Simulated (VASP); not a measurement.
Level of theory: PBE GGA, VASP's PBE PAW potentials (set 64) (plane waves; VASP).

VASP input:

**INCAR**
```
# general
SYSTEM  = Sn
PREC    = Accurate
ENCUT   = 480
LREAL   = .FALSE.
LASPH   = .TRUE.

# electronic loop
EDIFF   = 1E-6
NELM    = 100
ALGO    = Normal
LMAXMIX = 4

# smearing
ISMEAR  = 0
SIGMA   = 0.05

# functional
GGA     = PE

# ions
IBRION  = 2
NSW     = 60
ISIF    = 3
EDIFFG  = -0.01

# output
LWAVE   = .FALSE.
LCHARG  = .FALSE.
```

**POSCAR**
```
Sn
1
    0.0000000000     3.2445000000     3.2445000000
    3.2445000000     0.0000000000     3.2445000000
    3.2445000000     3.2445000000     0.0000000000
Sn
2
Direct
  0.0000000000   0.0000000000   0.0000000000
  0.2500000000   0.2500000000   0.2500000000
```

**KPOINTS**
```
Automatic mesh
0
Gamma
6 6 6
0 0 0
```

POTCAR, in this order: Sn (PBE.64 set). Program: vasp_std.

Output of the run:

OSZICAR:
```
       N       E                     dE             d eps       ncg     rms          rms(c)
DAV:   1     0.155476422117E+02    0.15548E+02   -0.27460E+03   256   0.687E+02
DAV:   2    -0.709628314424E+01   -0.22644E+02   -0.22361E+02   344   0.759E+01
DAV:   3    -0.768594839321E+01   -0.58967E+00   -0.58950E+00   344   0.155E+01
DAV:   4    -0.768733112694E+01   -0.13827E-02   -0.13827E-02   352   0.877E-01
DAV:   5    -0.768733460649E+01   -0.34796E-05   -0.34799E-05   328   0.389E-02    0.335E+00
DAV:   6    -0.761638735597E+01    0.70947E-01   -0.24831E-02   296   0.103E+00    0.205E+00
DAV:   7    -0.757923401381E+01    0.37153E-01   -0.57509E-02   288   0.164E+00    0.114E-01
DAV:   8    -0.758051865749E+01   -0.12846E-02   -0.16775E-03   264   0.239E-01    0.314E-02
DAV:   9    -0.758078166262E+01   -0.26301E-03   -0.29913E-04   352   0.112E-01    0.182E-02
DAV:  10    -0.758079550987E+01   -0.13847E-04   -0.41252E-05   272   0.437E-02    0.341E-03
DAV:  11    -0.758079579707E+01   -0.28721E-06   -0.40657E-07   368   0.403E-03
   1 F= -.75807958E+01 E0= -.75805243E+01  d E =-.758080E+01
       N       E                     dE             d eps       ncg     rms          rms(c)
DAV:   1    -0.772563440597E+01   -0.14484E+00   -0.32069E+00   312   0.100E+01    0.117E+00
DAV:   2    -0.766225502505E+01    0.63379E-01   -0.43365E-02   272   0.128E+00    0.662E-01
DAV:   3    -0.762731593016E+01    0.34939E-01   -0.77808E-02   304   0.150E+00    0.137E-01
DAV:   4    -0.762787611608E+01   -0.56019E-03   -0.60043E-04   256   0.163E-01    0.378E-02
DAV:   5    -0.762796026527E+01   -0.84149E-04   -0.13824E-04   320   0.770E-02    0.953E-03
DAV:   6    -0.762796972150E+01   -0.94562E-05   -0.13591E-05   296   0.277E-02    0.298E-03
DAV:   7    -0.762796973877E+01   -0.17273E-07   -0.14683E-06   320   0.677E-03
   2 F= -.76279697E+01 E0= -.76277023E+01  d E =-.471739E-01
       N       E                     dE             d eps       ncg     rms          rms(c)
DAV:   1    -0.764003402218E+01   -0.12064E-01   -0.22845E-01   304   0.277E+00    0.308E-01
DAV:   2    -0.763576929597E+01    0.42647E-02   -0.28058E-03   264   0.317E-01    0.173E-01
DAV:   3    -0.763344466033E+01    0.23246E-02   -0.52574E-03   296   0.391E-01    0.368E-02
DAV:   4    -0.763348816456E+01   -0.43504E-04   -0.51186E-05   256   0.468E-02    0.614E-03
DAV:   5    -0.763349169533E+01   -0.35308E-05   -0.43834E-06   320   0.140E-02    0.191E-03
DAV:   6    -0.763349160630E+01    0.89029E-07   -0.11315E-06   280   0.733E-03
   3 F= -.76334916E+01 E0= -.76332304E+01  d E =-.526958E-01
```

File OUTCAR:
```
------------------------ aborting loop because EDIFF is reached ----------------------------------------
  FORCE on cell =-STRESS in cart. coord.  units (eV):
  Direction    XX          YY          ZZ          XY          YZ          ZX
  --------------------------------------------------------------------------------------
  Total        0.0068115      0.0068115      0.0068115      0.0000000      0.0000000     -0.0000000
  in kB        0.1480771      0.1480771      0.1480771      0.0000000      0.0000000     -0.0000000
  external PRESSURE =       0.1480771 kB  Pullay stress =       0.0000000 kB
  volume of cell :       73.70
      direct lattice vectors                 reciprocal lattice vectors
     0.000000000  3.327704473  3.327704473    -0.150253727  0.150253727  0.150253727
     3.327704473  0.000000000  3.327704473     0.150253727 -0.150253727  0.150253727
     3.327704473  3.327704473  0.000000000     0.150253727  0.150253727 -0.150253727
 POSITION                                       TOTAL-FORCE (eV/Angst)
 -----------------------------------------------------------------------------------
      0.00000      0.00000      0.00000        -0.000000     -0.000000     -0.000000
      1.66385      1.66385      1.66385         0.000000      0.000000      0.000000
 -----------------------------------------------------------------------------------
    total drift:                                0.000000      0.000000     -0.000000
  FREE ENERGIE OF THE ION-ELECTRON SYSTEM (eV)
  ---------------------------------------------------
  free  energy   TOTEN  =        -7.6334916063 eV

  energy  without entropy=       -7.6329691775  energy(sigma->0) =       -7.63323039

 reached required accuracy - stopping structural energy minimisation
```
(Selected blocks of OUTCAR.)

CONTCAR:
```
Sn
   1.00000000000000
     0.0000000000000000    3.3277044726948395    3.3277044726948395
     3.3277044726948395    0.0000000000000000    3.3277044726948395
     3.3277044726948395    3.3277044726948395    0.0000000000000000
  Sn
     2
Direct
     0.0000000000000000    0.0000000000000000    0.0000000000000000
     0.2500000000000000    0.2500000000000000    0.2500000000000000
```

Energy and stress use the plane-wave basis of the starting cell.

The compound is Sn in the diamond structure, grey tin, stable below 13 °C. This run relaxes it. Symmetry was kept, so distortions that lower it aren't found.
